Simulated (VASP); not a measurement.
Level of theory: PBE GGA, VASP's PBE PAW potentials (set 64) (plane waves; VASP).

VASP input:

**POSCAR**
```
MoSe2 bilayer
1.0
  3.3229224368   0.0000000000   0.0000000000
 -1.6614612184   2.8777356785   0.0000000000
  0.0000000000   0.0000000000  29.3902315914
Mo Se
2 4
direct
  0.6666670000   0.3333330000   0.3747140000
  0.3333330000   0.6666670000   0.6252860000
  0.3333330000   0.6666670000   0.4393620000
  0.3333330000   0.6666670000   0.3100660000
  0.6666670000   0.3333330000   0.6899340000
  0.6666670000   0.3333330000   0.5606380000
```

**INCAR**
```
ALGO = Normal
EDIFF = 1E-5
EDIFFG = -0.03
ENCUT = 400
GGA = PE
IBRION = 2
ISIF = 4
ISMEAR = 0
LASPH = T
LCHARG = F
LMAXMIX = 4
LREAL = F
LWAVE = T
NELM = 100
NELMIN = 4
NSW = 50
PREC = Normal
SIGMA = 0.05
SYSTEM = MoSe2 bilayer
```

KPOINTS:
```
Automatic mesh
0
Gamma
12 12 1
0 0 0
```

POTCAR, in this order: Mo_sv Se (PBE.64 set). Program: vasp_std.

Output

OSZICAR:
```
...
DAV:   5    -0.398351033566E+02    0.14323E-02   -0.72753E-03  1533   0.397E-01    0.747E-02
DAV:   6    -0.398348977071E+02    0.20565E-03   -0.78924E-04  1522   0.132E-01    0.379E-02
DAV:   7    -0.398348283773E+02    0.69330E-04   -0.13294E-04  1293   0.519E-02    0.129E-02
DAV:   8    -0.398348446474E+02   -0.16270E-04   -0.20970E-05  1150   0.188E-02    0.924E-03
DAV:   9    -0.398348980253E+02   -0.53378E-04   -0.20009E-05  1105   0.154E-02    0.478E-03
DAV:  10    -0.398349595032E+02   -0.61478E-04   -0.72008E-06   903   0.916E-03    0.339E-03
DAV:  11    -0.398350105335E+02   -0.51030E-04   -0.45866E-06   880   0.672E-03    0.197E-03
DAV:  12    -0.398350435090E+02   -0.32976E-04   -0.24888E-06   839   0.556E-03    0.806E-04
DAV:  13    -0.398350519799E+02   -0.84709E-05   -0.36813E-07   694   0.259E-03
   5 F= -.39835052E+02 E0= -.39835052E+02  d E =-.936573E-01
       N       E                     dE             d eps       ncg     rms          rms(c)
DAV:   1    -0.405174479853E+02   -0.68240E+00   -0.53521E+01  1178   0.429E+01    0.657E+00
DAV:   2    -0.401075263749E+02    0.40992E+00   -0.33899E+00  1254   0.100E+01    0.297E+00
DAV:   3    -0.399920091343E+02    0.11552E+00   -0.35587E-01  1408   0.351E+00    0.121E+00
DAV:   4    -0.399542062795E+02    0.37803E-01   -0.14842E-01  1413   0.182E+00    0.802E-01
DAV:   5    -0.399457441368E+02    0.84621E-02   -0.33518E-02  1508   0.886E-01    0.169E-01
DAV:   6    -0.399445377842E+02    0.12064E-02   -0.34228E-03  1526   0.275E-01    0.909E-02
DAV:   7    -0.399439868361E+02    0.55095E-03   -0.80317E-04  1501   0.132E-01    0.341E-02
DAV:   8    -0.399439521802E+02    0.34656E-04   -0.16252E-04  1246   0.486E-02    0.230E-02
DAV:   9    -0.399440929143E+02   -0.14073E-03   -0.11013E-04  1301   0.381E-02    0.126E-02
DAV:  10    -0.399442879156E+02   -0.19500E-03   -0.34029E-05  1194   0.244E-02    0.960E-03
DAV:  11    -0.399444359219E+02   -0.14801E-03   -0.12251E-05   955   0.148E-02    0.626E-03
DAV:  12    -0.399445662776E+02   -0.13036E-03   -0.10811E-05   932   0.135E-02    0.310E-03
DAV:  13    -0.399445814755E+02   -0.15198E-04   -0.90895E-07   792   0.483E-03    0.252E-03
DAV:  14    -0.399446188943E+02   -0.37419E-04   -0.15151E-06   857   0.467E-03    0.829E-04
DAV:  15    -0.399446236829E+02   -0.47886E-05   -0.76187E-07   778   0.233E-03
   6 F= -.39944624E+02 E0= -.39944624E+02  d E =-.203229E+00
       N       E                     dE             d eps       ncg     rms          rms(c)
DAV:   1    -0.405839089782E+02   -0.63929E+00   -0.22667E+01  1218   0.321E+01    0.423E+00
DAV:   2    -0.401394953906E+02    0.44441E+00   -0.28305E+00  1479   0.816E+00    0.261E+00
DAV:   3    -0.400122376018E+02    0.12726E+00   -0.69510E-01  1390   0.410E+00    0.124E+00
DAV:   4    -0.399646510216E+02    0.47587E-01   -0.15240E-01  1401   0.190E+00    0.672E-01
DAV:   5    -0.399615706167E+02    0.30804E-02   -0.37718E-02  1552   0.835E-01    0.289E-01
DAV:   6    -0.399593758004E+02    0.21948E-02   -0.67798E-03  1574   0.415E-01    0.917E-02
DAV:   7    -0.399588936811E+02    0.48212E-03   -0.87356E-04  1360   0.114E-01    0.438E-02
DAV:   8    -0.399586350488E+02    0.25863E-03   -0.49531E-04  1278   0.817E-02    0.275E-02
DAV:   9    -0.399587703896E+02   -0.13534E-03   -0.64734E-05  1306   0.326E-02    0.182E-02
DAV:  10    -0.399589963105E+02   -0.22592E-03   -0.72038E-05  1323   0.342E-02    0.132E-02
DAV:  11    -0.399591703172E+02   -0.17401E-03   -0.15058E-05   999   0.159E-02    0.965E-03
DAV:  12    -0.399592444540E+02   -0.74137E-04   -0.54174E-06   942   0.111E-02    0.361E-03
DAV:  13    -0.399593050819E+02   -0.60628E-04   -0.24410E-06   869   0.794E-03    0.210E-03
DAV:  14    -0.399593191670E+02   -0.14085E-04   -0.10098E-06   834   0.392E-03    0.185E-03
DAV:  15    -0.399593257064E+02   -0.65393E-05   -0.25065E-07   785   0.208E-03
   7 F= -.39959326E+02 E0= -.39959326E+02  d E =-.147020E-01
       N       E                     dE             d eps       ncg     rms          rms(c)
DAV:   1    -0.400739060192E+02   -0.11459E+00   -0.39039E+00  1210   0.133E+01    0.169E+00
DAV:   2    -0.399987438722E+02    0.75162E-01   -0.34853E-01  1450   0.297E+00    0.973E-01
DAV:   3    -0.399814624400E+02    0.17281E-01   -0.97727E-02  1472   0.158E+00    0.506E-01
DAV:   4    -0.399738974384E+02    0.75650E-02   -0.25791E-02  1409   0.771E-01    0.233E-01
DAV:   5    -0.399738235241E+02    0.73914E-04   -0.38587E-03  1611   0.284E-01    0.950E-02
DAV:   6    -0.399737741516E+02    0.49372E-04   -0.45017E-04  1515   0.117E-01    0.358E-02
DAV:   7    -0.399739360368E+02   -0.16189E-03   -0.12558E-04  1187   0.429E-02    0.175E-02
DAV:   8    -0.399741258153E+02   -0.18978E-03   -0.81246E-05  1187   0.323E-02    0.101E-02
DAV:   9    -0.399742948570E+02   -0.16904E-03   -0.35612E-05  1079   0.192E-02    0.479E-03
DAV:  10    -0.399744355249E+02   -0.14067E-03   -0.43577E-05  1094   0.176E-02    0.365E-03
DAV:  11    -0.399744655019E+02   -0.29977E-04   -0.34201E-06   915   0.652E-03    0.355E-03
DAV:  12    -0.399745032496E+02   -0.37748E-04   -0.82364E-06   907   0.862E-03    0.101E-03
DAV:  13    -0.399745080749E+02   -0.48253E-05   -0.55852E-07   708   0.354E-03
   8 F= -.39974508E+02 E0= -.39974508E+02  d E =-.298844E-01
       N       E                     dE             d eps       ncg     rms          rms(c)
DAV:   1    -0.399818185511E+02   -0.73153E-02   -0.49806E-01  1178   0.442E+00    0.548E-01
DAV:   2    -0.399779158894E+02    0.39027E-02   -0.31233E-02  1246   0.984E-01    0.269E-01
DAV:   3    -0.399768590067E+02    0.10569E-02   -0.33134E-03  1575   0.334E-01    0.104E-01
DAV:   4    -0.399765010297E+02    0.35798E-03   -0.15016E-03  1442   0.181E-01    0.623E-02
DAV:   5    -0.399764404013E+02    0.60628E-04   -0.27991E-04  1428   0.799E-02    0.160E-02
DAV:   6    -0.399764325238E+02    0.78775E-05   -0.40548E-05  1213   0.319E-02
   9 F= -.39976433E+02 E0= -.39976433E+02  d E =-.192445E-02
       N       E                     dE             d eps       ncg     rms          rms(c)
DAV:   1    -0.399805579823E+02   -0.41176E-02   -0.34398E-01  1178   0.368E+00    0.455E-01
DAV:   2    -0.399778231120E+02    0.27349E-02   -0.21606E-02  1267   0.818E-01    0.224E-01
DAV:   3    -0.399770817091E+02    0.74140E-03   -0.22686E-03  1589   0.277E-01    0.867E-02
DAV:   4    -0.399768241878E+02    0.25752E-03   -0.10490E-03  1456   0.150E-01    0.521E-02
DAV:   5    -0.399767836884E+02    0.40499E-04   -0.19745E-04  1398   0.669E-02    0.137E-02
DAV:   6    -0.399767851312E+02   -0.14428E-05   -0.31404E-05  1126   0.275E-02
  10 F= -.39976785E+02 E0= -.39976785E+02  d E =-.227706E-02
       N       E                     dE             d eps       ncg     rms          rms(c)
DAV:   1    -0.399782298408E+02   -0.14462E-02   -0.52000E-01  1178   0.497E+00    0.421E-01
DAV:   2    -0.399777762972E+02    0.45354E-03   -0.23732E-02  1405   0.917E-01    0.194E-01
DAV:   3    -0.399773423213E+02    0.43398E-03   -0.14607E-03  1548   0.232E-01    0.840E-02
DAV:   4    -0.399772161282E+02    0.12619E-03   -0.85035E-04  1468   0.137E-01    0.513E-02
DAV:   5    -0.399771958849E+02    0.20243E-04   -0.17482E-04  1399   0.652E-02    0.149E-02
DAV:   6    -0.399771992790E+02   -0.33941E-05   -0.12338E-05   976   0.235E-02
  11 F= -.39977199E+02 E0= -.39977199E+02  d E =-.414148E-03
       N       E                     dE             d eps       ncg     rms          rms(c)
DAV:   1    -0.399775175408E+02   -0.32166E-03   -0.68270E-02  1178   0.180E+00    0.150E-01
DAV:   2    -0.399774766188E+02    0.40922E-04   -0.31254E-03  1412   0.334E-01    0.698E-02
DAV:   3    -0.399774367940E+02    0.39825E-04   -0.19954E-04  1541   0.847E-02    0.301E-02
DAV:   4    -0.399774359809E+02    0.81311E-06   -0.11059E-04  1326   0.502E-02    0.182E-02
DAV:   5    -0.399774412527E+02   -0.52718E-05   -0.21941E-05   960   0.259E-02
  12 F= -.39977441E+02 E0= -.39977441E+02  d E =-.656121E-03
```

OUTCAR:
```
------------------------ aborting loop because EDIFF is reached ----------------------------------------
  FORCE on cell =-STRESS in cart. coord.  units (eV):
  Direction    XX          YY          ZZ          XY          YZ          ZX
  --------------------------------------------------------------------------------------
  Total       -0.1467666     -0.1467666     -0.1958684      0.0000000      0.0000000      0.0000000
  in kB       -0.8366880     -0.8366882     -1.1166081      0.0000000      0.0000000      0.0000000
  external PRESSURE =      -0.9299948 kB  Pullay stress =       0.0000000 kB
  volume of cell :      281.04
      direct lattice vectors                 reciprocal lattice vectors
     3.320648624  0.000000000  0.000000000     0.301145985  0.173866703 -0.000000000
    -1.660324312  2.875766278 -0.000000000    -0.000000000  0.347733405  0.000000000
     0.000000000 -0.000000000 29.430497528    -0.000000000  0.000000000  0.033978359
  FREE ENERGIE OF THE ION-ELECTRON SYSTEM (eV)
  ---------------------------------------------------
  free  energy   TOTEN  =       -39.9774412527 eV

  energy  without entropy=      -39.9774412527  energy(sigma->0) =      -39.97744125

 reached required accuracy - stopping structural energy minimisation
```
(Selected blocks of OUTCAR.)

File CONTCAR:
```
MoSe2 bilayer
   1.00000000000000
     3.3206486236740189    0.0000000000000000    0.0000000000000000
    -1.6603243118370095    2.8757662782091487   -0.0000000000000000
     0.0000000000000000   -0.0000000000000000   29.4304975282045298
  Mo              Se
     2     4
Direct
     0.6666669999999968    0.3333330000000032    0.3746373105714168
     0.3333330000000032    0.6666669999999968    0.6253626894285829
     0.3333330000000032    0.6666669999999968    0.4313918673459490
     0.3333330000000032    0.6666669999999968    0.3178562426826436
     0.6666669999999968    0.3333330000000032    0.6821437573173563
     0.6666669999999968    0.3333330000000032    0.5686081326540511
```

The cell is a sheet with vacuum, built from MoSe2 (2H layered).
